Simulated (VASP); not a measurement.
Here is the system:

```yaml
crystal:
  lattice:
    - [4.07297, -2.34186, 0.00000]
    - [4.07297, 2.34186, 0.00000]
    - [2.85826, 0.00000, 3.81417]
  atoms:
    - { symbol: Bi, position: [0.23400, 0.23400, 0.23400] }
    - { symbol: Bi, position: [0.77174, 0.77174, 0.76600] }
```

Method: PBE GGA, VASP's PBE PAW potentials (set 64) (plane waves; VASP 6.6.1). Run with 400 eV cut-off, 9×9×9 Γ-centred mesh, first-order Methfessel-Paxton smearing of 0.10 eV, potentials Bi_d.

Task: Which forces act on the atoms, in eV/Å?

Result: 
| atom | Fx | Fy | Fz |
|---|---|---|---|
| Bi1 | 0.360 | 0.000 | -0.128 |
| Bi2 | -0.360 | 0.000 | 0.128 |

Task: Give the stress tensor in GPa (positive for a compressed cell).

Result: 
```
 2.49   0.00  -1.18
 0.00  -1.00   0.00
-1.18   0.00   0.26
```
The pressure is its mean diagonal, 0.58 GPa.

The compound is Bi in the a7 structure. The cell was not relaxed at this level.
